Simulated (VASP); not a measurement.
Consider the following.

```
AuCu3
1.0
    3.70110     0.00000     0.00000
    0.00000     3.70110     0.00000
    0.00000     0.00000     3.70110
Cu Au
3 1
Cartesian
  0.00000   1.85055   1.85055
  1.85055   0.00000   1.85055
  1.85055   1.85055   0.00000
  0.00000   0.00000   0.00000
```

Method: r2SCAN meta-GGA, VASP's PBE PAW potentials (set 64) (plane waves; VASP 6.6.1). Run with 520 eV cut-off, 8×8×8 Γ-centred mesh, first-order Methfessel-Paxton smearing of 0.10 eV, potentials Cu Au.

Task: Give the stress tensor in GPa (positive for a compressed cell).

Result: 
```
5.78  0.00  0.00
0.00  5.78  0.00
0.00  0.00  5.78
```
The pressure is its mean diagonal, 5.78 GPa.

The compound is Cu3Au in the L1_2 structure. This cell is one point of a volume scan, at 0.97 of the reference volume.
